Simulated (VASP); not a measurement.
These are PBEsol GGA, VASP's PBE PAW potentials (set 64) (plane waves; VASP) values and carry that method's errors.

VASP ran on this input.

File POSCAR:
```
Cs2SnI6
1
   -0.0000000000     5.7698879843     5.7698879843
    5.7698879843    -0.0000000000     5.7698879843
    5.7698879843     5.7698879843     0.0000000000
Cs Sn I
2 1 6
Direct
  0.2500000000   0.2500000000   0.2500000000
  0.7500000000   0.7500000000   0.7500000000
  0.0000000000   0.0000000000   1.0000000000
  0.2488892099   0.7511107901   0.7511107901
  0.7511107901   0.2488892099   0.2488892099
  0.7511107901   0.2488892099   0.7511107901
  0.2488892099   0.7511107901   0.2488892099
  0.7511107901   0.7511107901   0.2488892099
  0.2488892099   0.2488892099   0.7511107901
```

INCAR:
```
ALGO  =  Normal
EDIFF  =  1E-6
EDIFFG  =  -0.02
ENCUT  =  400
GGA  =  PS
IBRION  =  2
ISIF  =  3
ISMEAR  =  1
LASPH  =  .True.
LCHARG  =  .False.
LMAXMIX  =  4
LREAL  =  .False.
LWAVE  =  .False.
NELM  =  100
NSW  =  60
PREC  =  Accurate
SIGMA  =  0.1
SYSTEM  =  Cs2SnI6
```

**KPOINTS**
```
Automatic mesh
0
Gamma
4 4 4
0 0 0
```

POTCAR, in this order: Cs_sv Sn_d I (PBE.64 set). Program: vasp_std.

The run wrote:

**OSZICAR**
```
       N       E                     dE             d eps       ncg     rms          rms(c)
DAV:   1     0.523709031236E+03    0.52371E+03   -0.25738E+04   712   0.121E+03
DAV:   2     0.362170207124E+02   -0.48749E+03   -0.47656E+03   900   0.260E+02
DAV:   3    -0.230299623848E+02   -0.59247E+02   -0.58953E+02   788   0.110E+02
DAV:   4    -0.253142272767E+02   -0.22843E+01   -0.22826E+01   904   0.266E+01
DAV:   5    -0.253872029145E+02   -0.72976E-01   -0.72950E-01   984   0.437E+00    0.741E+00
DAV:   6    -0.249427030223E+02    0.44450E+00   -0.66332E-01   960   0.575E+00    0.514E+00
DAV:   7    -0.248785743676E+02    0.64129E-01   -0.49081E-01  1004   0.291E+00    0.105E+00
DAV:   8    -0.248765077030E+02    0.20667E-02   -0.38410E-02   960   0.128E+00    0.560E-01
DAV:   9    -0.248776213059E+02   -0.11136E-02   -0.39714E-03   888   0.283E-01    0.807E-02
DAV:  10    -0.248777104237E+02   -0.89118E-04   -0.20147E-04   872   0.657E-02    0.457E-02
DAV:  11    -0.248778100464E+02   -0.99623E-04   -0.10134E-04   912   0.444E-02    0.113E-02
DAV:  12    -0.248778232509E+02   -0.13205E-04   -0.13857E-05   856   0.164E-02    0.818E-03
DAV:  13    -0.248778254695E+02   -0.22186E-05   -0.43642E-06   668   0.783E-03    0.167E-03
DAV:  14    -0.248778254630E+02    0.65538E-08   -0.21026E-07   576   0.220E-03
   1 F= -.24877825E+02 E0= -.24877892E+02  d E =-.248778E+02
```

OUTCAR:
```
------------------------ aborting loop because EDIFF is reached ----------------------------------------
  FORCE on cell =-STRESS in cart. coord.  units (eV):
  Direction    XX          YY          ZZ          XY          YZ          ZX
  --------------------------------------------------------------------------------------
  Total        0.0712710      0.0712710      0.0712710     -0.0000000     -0.0000000      0.0000000
  in kB        0.2972290      0.2972290      0.2972290     -0.0000000     -0.0000000      0.0000000
  external PRESSURE =       0.2972290 kB  Pullay stress =       0.0000000 kB
  volume of cell :      384.18
      direct lattice vectors                 reciprocal lattice vectors
     0.000000000  5.769887984  5.769887984    -0.086656795  0.086656795  0.086656795
     5.769887984  0.000000000  5.769887984     0.086656795 -0.086656795  0.086656795
     5.769887984  5.769887984  0.000000000     0.086656795  0.086656795 -0.086656795
  FREE ENERGIE OF THE ION-ELECTRON SYSTEM (eV)
  ---------------------------------------------------
  free  energy   TOTEN  =       -24.8778254630 eV

  energy  without entropy=      -24.8780246267  energy(sigma->0) =      -24.87789185

 reached required accuracy - stopping structural energy minimisation
```
(Selected blocks of OUTCAR.)

OUTCAR:
```
 val. band max:        2.0265100111   @ k =   0.0000   0.0000   0.0000

 cond. band min:       2.5491775755   @ k =   0.2500   0.0000   0.0000


 Fermi energy:         2.0664468492

 k-point     1 :       0.0000    0.0000    0.0000
  band No.  band energies     occupation
      1     -19.3129      2.00000
      2     -19.3129      2.00000
      3     -19.2597      2.00000
      4     -19.2597      2.00000
      5     -19.2597      2.00000
      6     -18.3622      2.00000
      7     -18.3574      2.00000
      8     -10.2898      2.00000
      9      -9.4906      2.00000
     10      -9.4906      2.00000
     11      -9.4906      2.00000
     12      -9.1284      2.00000
     13      -9.1284      2.00000
     14      -5.2744      2.00000
     15      -5.2744      2.00000
     16      -5.2744      2.00000
     17      -5.2121      2.00000
     18      -5.2121      2.00000
     19      -5.2121      2.00000
     20      -4.9304      2.00000
     21      -1.3200      2.00000
     22      -1.3200      2.00000
     23      -1.3200      2.00000
     24      -0.0917      2.00000
     25      -0.0917      2.00000
     26      -0.0917      2.00000
     27       1.1343      2.00000
     28       1.1343      2.00000
     29       1.1343      2.00000
     30       1.4166      2.00000
     31       1.4166      2.00000
     32       1.5540      2.00000
     33       1.5540      2.00000
     34       1.5540      2.00000
     35       1.9173      2.05605
     36       2.0265      1.61989
     37       2.0265      1.61989
     38       2.0265      1.61989
     39       5.8740      0.00000
     40       5.8740      0.00000
     41       5.8740      0.00000
     42       6.0154      0.00000
     43       6.3874      0.00000
     44       6.3874      0.00000

 k-point     2 :       0.2500    0.0000    0.0000
  band No.  band energies     occupation
      1     -19.3129      2.00000
      2     -19.3129      2.00000
      3     -19.2597      2.00000
      4     -19.2597      2.00000
...
```

Unless said otherwise, spin-orbit coupling is left out, though it shifts the bands of the heavy elements here.

The structure comes from a computed database's Cs2SnI6 entry (Fm-3m); how it stands against other phases isn't given here. It was relaxed first, which changed the volume by -6 %. The start is the result of an earlier pass.
